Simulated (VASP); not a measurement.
These are SCAN meta-GGA, VASP's PBE PAW potentials (set 64) (plane waves; VASP) values and carry that method's errors.

VASP ran on this input.

**INCAR**
```
SYSTEM  =  Ho
PREC  =  Accurate; ENCUT  =  520; LREAL  =  .FALSE.
LASPH  =  .TRUE.
EDIFF  =  1E-7; NELM  =  100; ALGO  =  Normal
LMAXMIX  =  6; LMIXTAU  =  .TRUE.
ISMEAR  =  1; SIGMA  =  0.1
METAGGA  =  SCAN
IBRION  =  2; NSW  =  30; ISIF  =  4
EDIFFG  =  -0.01
LWAVE  =  .FALSE.; LCHARG  =  .FALSE.
```

### POSCAR
```
Ho
1
    1.7476205114    -3.0269675709     0.0000000000
    1.7476205114     3.0269675709     0.0000000000
    0.0000000000     0.0000000000     5.3418318726
Ho
2
Direct
  0.3333330000   0.6666670000   0.2500000000
  0.6666670000   0.3333330000   0.7500000000
```

File KPOINTS:
```
Regular mesh
0
G
12 12 7
0 0 0
```

POTCAR, in this order: Ho_3 (PBE.64 set). Program: vasp_std.

The run wrote:

### OSZICAR
```
       N       E                     dE             d eps       ncg     rms          rms(c)
DAV:   1     0.173591784187E+02    0.17359E+02   -0.83386E+03  2061   0.135E+03
DAV:   2    -0.943762911288E+02   -0.11174E+03   -0.10979E+03  2703   0.599E+02
DAV:   3    -0.100354013478E+03   -0.59777E+01   -0.57597E+01  3222   0.111E+02
DAV:   4    -0.100556521914E+03   -0.20251E+00   -0.19518E+00  3371   0.140E+01
DAV:   5    -0.100560290599E+03   -0.37687E-02   -0.37495E-02  3219   0.220E+00    0.312E+01
DAV:   6    -0.982010903058E+02    0.23592E+01   -0.94424E-01  3060   0.162E+01    0.158E+01
DAV:   7    -0.969605407600E+02    0.12405E+01   -0.46759E-01  3459   0.898E+00    0.342E-01
DAV:   8    -0.978946200414E+02   -0.93408E+00   -0.48090E-01  3225   0.666E+00    0.318E+00
DAV:   9    -0.979136833069E+02   -0.19063E-01   -0.49416E-02  3087   0.352E+00    0.129E+00
DAV:  10    -0.979243104534E+02   -0.10627E-01   -0.27913E-03  2677   0.743E-01    0.124E+00
DAV:  11    -0.979558590346E+02   -0.31549E-01   -0.12930E-01  2116   0.573E+00    0.561E-01
DAV:  12    -0.979655448562E+02   -0.96858E-02   -0.15877E-02  2239   0.188E+00    0.385E-01
DAV:  13    -0.979608122571E+02    0.47326E-02   -0.11743E-02  2189   0.147E+00    0.320E-01
DAV:  14    -0.979638449810E+02   -0.30327E-02   -0.63697E-03  2301   0.985E-01    0.146E-01
DAV:  15    -0.979640157588E+02   -0.17078E-03   -0.26672E-03  2270   0.643E-01    0.248E-02
DAV:  16    -0.979641329528E+02   -0.11719E-03   -0.14606E-04  3015   0.167E-01    0.314E-02
DAV:  17    -0.979641887524E+02   -0.55800E-04   -0.33220E-05  2733   0.764E-02    0.445E-02
DAV:  18    -0.979642901984E+02   -0.10145E-03   -0.42873E-04  2196   0.299E-01    0.195E-02
DAV:  19    -0.979642815227E+02    0.86756E-05   -0.30605E-05  2553   0.775E-02    0.147E-02
DAV:  20    -0.979642855322E+02   -0.40095E-05   -0.92275E-06  2579   0.434E-02    0.155E-02
DAV:  21    -0.979642853135E+02    0.21874E-06   -0.11667E-05  2471   0.467E-02    0.111E-02
DAV:  22    -0.979642869745E+02   -0.16610E-05   -0.54679E-06  2747   0.324E-02    0.298E-03
DAV:  23    -0.979642867366E+02    0.23795E-06   -0.11611E-07  1884   0.406E-03    0.330E-03
DAV:  24    -0.979642873545E+02   -0.61797E-06   -0.48268E-08  1453   0.355E-03    0.296E-03
DAV:  25    -0.979642872353E+02    0.11927E-06   -0.13117E-08  1333   0.319E-03    0.312E-03
DAV:  26    -0.979642880360E+02   -0.80071E-06   -0.15232E-08  1288   0.235E-03    0.293E-03
DAV:  27    -0.979642851001E+02    0.29358E-05   -0.10760E-06  2201   0.152E-02    0.387E-03
DAV:  28    -0.979642867333E+02   -0.16331E-05   -0.11746E-06  2161   0.170E-02    0.470E-03
DAV:  29    -0.979642870057E+02   -0.27250E-06   -0.80174E-08  1468   0.382E-03    0.444E-03
DAV:  30    -0.979642867232E+02    0.28253E-06   -0.12266E-08  1243   0.302E-03    0.461E-03
DAV:  31    -0.979642869065E+02   -0.18328E-06   -0.72647E-08  1293   0.427E-03    0.411E-03
DAV:  32    -0.979642868045E+02    0.10197E-06   -0.45903E-08  1298   0.548E-03    0.419E-03
DAV:  33    -0.979642872719E+02   -0.46734E-06   -0.47433E-08  1228   0.516E-03    0.363E-03
DAV:  34    -0.979642872914E+02   -0.19537E-07   -0.24067E-08  1198   0.461E-03
   1 F= -.97964287E+02 E0= -.97963508E+02  d E =-.979643E+02
       N       E                     dE             d eps       ncg     rms          rms(c)
DAV:   1    -0.979680368535E+02   -0.37496E-02   -0.16183E-01  2877   0.374E+00    0.262E-01
DAV:   2    -0.979662958741E+02    0.17410E-02   -0.53852E-03  3106   0.871E-01    0.197E-01
DAV:   3    -0.979661079996E+02    0.18787E-03   -0.82395E-04  3172   0.401E-01    0.916E-02
DAV:   4    -0.979660910438E+02    0.16956E-04   -0.45461E-04  3217   0.262E-01    0.379E-02
DAV:   5    -0.979660762622E+02    0.14782E-04   -0.21866E-04  2311   0.205E-01    0.330E-02
DAV:   6    -0.979660685817E+02    0.76805E-05   -0.29102E-05  2447   0.593E-02    0.117E-02
DAV:   7    -0.979660782168E+02   -0.96351E-05   -0.91648E-06  2907   0.319E-02    0.598E-03
DAV:   8    -0.979660789201E+02   -0.70331E-06   -0.82410E-06  2833   0.372E-02    0.811E-03
DAV:   9    -0.979660876314E+02   -0.87112E-05   -0.67394E-06  2172   0.358E-02    0.924E-04
DAV:  10    -0.979660868486E+02    0.78271E-06   -0.82848E-07  2167   0.123E-02    0.592E-04
DAV:  11    -0.979660861306E+02    0.71804E-06   -0.76428E-08  1538   0.381E-03    0.972E-04
DAV:  12    -0.979660861737E+02   -0.43056E-07   -0.68011E-09  1213   0.252E-03
   2 F= -.97966086E+02 E0= -.97965508E+02  d E =-.179888E-02
       N       E                     dE             d eps       ncg     rms          rms(c)
DAV:   1    -0.979670694520E+02   -0.98332E-03   -0.39532E-02  2882   0.185E+00    0.127E-01
DAV:   2    -0.979666587477E+02    0.41070E-03   -0.13130E-03  3106   0.431E-01    0.992E-02
DAV:   3    -0.979666301004E+02    0.28647E-04   -0.18854E-04  3162   0.189E-01    0.489E-02
DAV:   4    -0.979666347339E+02   -0.46335E-05   -0.10966E-04  3275   0.126E-01    0.202E-02
DAV:   5    -0.979666264044E+02    0.83295E-05   -0.53703E-05  2285   0.100E-01    0.169E-02
DAV:   6    -0.979666236173E+02    0.27871E-05   -0.77170E-06  2431   0.312E-02    0.589E-03
DAV:   7    -0.979666270576E+02   -0.34403E-05   -0.23227E-06  2898   0.161E-02    0.311E-03
DAV:   8    -0.979666277888E+02   -0.73114E-06   -0.14967E-06  2792   0.161E-02    0.382E-03
DAV:   9    -0.979666327403E+02   -0.49515E-05   -0.14067E-06  2126   0.168E-02    0.782E-04
DAV:  10    -0.979666326918E+02    0.48522E-07   -0.88070E-08  1488   0.437E-03
   3 F= -.97966633E+02 E0= -.97966169E+02  d E =-.234540E-02
       N       E                     dE             d eps       ncg     rms          rms(c)
DAV:   1    -0.979689800633E+02   -0.23473E-02   -0.15810E-01  2872   0.369E+00    0.252E-01
DAV:   2    -0.979672308458E+02    0.17492E-02   -0.52654E-03  3081   0.863E-01    0.197E-01
DAV:   3    -0.979670955809E+02    0.13526E-03   -0.73797E-04  3157   0.372E-01    0.102E-01
DAV:   4    -0.979670490271E+02    0.46554E-04   -0.44140E-04  3252   0.256E-01    0.424E-02
DAV:   5    -0.979670411635E+02    0.78635E-05   -0.24230E-04  2228   0.215E-01    0.344E-02
DAV:   6    -0.979670333339E+02    0.78297E-05   -0.27967E-05  2562   0.584E-02    0.118E-02
DAV:   7    -0.979670392314E+02   -0.58975E-05   -0.62790E-06  3017   0.251E-02    0.585E-03
DAV:   8    -0.979670419242E+02   -0.26929E-05   -0.63563E-06  2869   0.328E-02    0.103E-02
DAV:   9    -0.979670508959E+02   -0.89717E-05   -0.77329E-06  2233   0.383E-02    0.868E-04
DAV:  10    -0.979670498656E+02    0.10303E-05   -0.70467E-07  2187   0.113E-02    0.117E-03
DAV:  11    -0.979670480862E+02    0.17794E-05   -0.11563E-07  1538   0.455E-03    0.113E-03
DAV:  12    -0.979670481384E+02   -0.52141E-07   -0.93753E-09  1178   0.302E-03
   4 F= -.97967048E+02 E0= -.97966826E+02  d E =-.276085E-02
```

### OUTCAR
```
------------------------ aborting loop because EDIFF is reached ----------------------------------------
  FORCE on cell =-STRESS in cart. coord.  units (eV):
  Direction    XX          YY          ZZ          XY          YZ          ZX
  --------------------------------------------------------------------------------------
  Total        1.1238955      1.1238956      1.0976880      0.0000000     -0.0000000      0.0000000
  in kB       31.8611477     31.8611489     31.1181931      0.0000000     -0.0000000      0.0000000
  external PRESSURE =      31.6134966 kB  Pullay stress =       0.0000000 kB
  volume of cell :       56.52
      direct lattice vectors                 reciprocal lattice vectors
     1.735116652 -3.005310258 -0.000000000     0.288165063 -0.166372174  0.000000000
     1.735116652  3.005310258 -0.000000000     0.288165063  0.166372174  0.000000000
    -0.000000000 -0.000000000  5.419099497     0.000000000  0.000000000  0.184532504
 POSITION                                       TOTAL-FORCE (eV/Angst)
 -----------------------------------------------------------------------------------
      1.73512      1.00177      1.35477        -0.000000     -0.000000      0.000000
      1.73512     -1.00177      4.06432         0.000000      0.000000      0.000000
 -----------------------------------------------------------------------------------
    total drift:                               -0.000001      0.000083     -0.000012
  FREE ENERGIE OF THE ION-ELECTRON SYSTEM (eV)
  ---------------------------------------------------
  free  energy   TOTEN  =       -97.9670481384 eV

  energy  without entropy=      -97.9663824141  energy(sigma->0) =      -97.96682623

 reached required accuracy - stopping structural energy minimisation
```
(Selected blocks of OUTCAR.)

### CONTCAR
```
Ho
   1.00000000000000
     1.7351166524301733   -3.0053102580181275   -0.0000000000000000
     1.7351166524301733    3.0053102580181275   -0.0000000000000000
    -0.0000000000000000   -0.0000000000000000    5.4190994970137130
  Ho
     2
Direct
     0.3333330000000032    0.6666669999999968    0.2500000000000000
     0.6666669999999968    0.3333330000000032    0.7500000000000000
```

### OUTCAR
```
 val. band max:        3.3470443107   @ k =   0.2500   0.0000   0.0000

 cond. band min:       3.3688316597   @ k =   0.2500   0.1667   0.4286


 Fermi energy:         3.3550938665

 k-point     1 :       0.0000    0.0000    0.0000
  band No.  band energies     occupation
      1     -21.3455      2.00000
      2     -20.5632      2.00000
      3     -20.5631      2.00000
      4     -20.4159      2.00000
      5     -20.4158      2.00000
      6     -20.3356      2.00000
      7      -2.4569      2.00000
      8       0.8727      2.00000
      9       4.8895     -0.00000
     10       5.4501      0.00000
     11       5.4502      0.00000
     12       5.9467      0.00000
     13       6.3160      0.00000

 k-point     2 :       0.0833    0.0000    0.0000
  band No.  band energies     occupation
      1     -21.3248      2.00000
      2     -20.6057      2.00000
      3     -20.5777      2.00000
      4     -20.4612      2.00000
      5     -20.4208      2.00000
      6     -20.3454      2.00000
      7      -2.2621      2.00000
      8       1.0592      2.00000
      9       4.6466     -0.00000
     10       4.9887     -0.00000
     11       5.6341      0.00000
     12       6.0789      0.00000
     13       6.2924      0.00000

 k-point     3 :       0.1667   -0.0000    0.0000
  band No.  band energies     occupation
      1     -21.2654      2.00000
      2     -20.7222      2.00000
      3     -20.6160      2.00000
      4     -20.5807      2.00000
      5     -20.4354      2.00000
      6     -20.3748      2.00000
      7      -1.7091      2.00000
      8       1.5524      2.00000
      9       4.0456     -0.00000
     10       4.2885     -0.00000
     11       5.5789      0.00000
     12       6.1772      0.00000
     13       6.1844      0.00000

 k-point     4 :       0.2500    0.0000    0.0000
  band No.  band energies     occupation
      1     -21.1754      2.00000
      2     -20.8817      2.00000
      3     -20.7348      2.00000
...
```

The 4f electrons are frozen in the core of the lanthanide potential, so 4f levels and their magnetism are missing. Ho is a metal: the small step between the printed band edges comes from the finite k-mesh and is no gap.

The compound is Ho in the hcp structure. This cell is one point of a volume scan, at 0.94 of the reference volume. Symmetry was kept, so distortions that lower it aren't found.
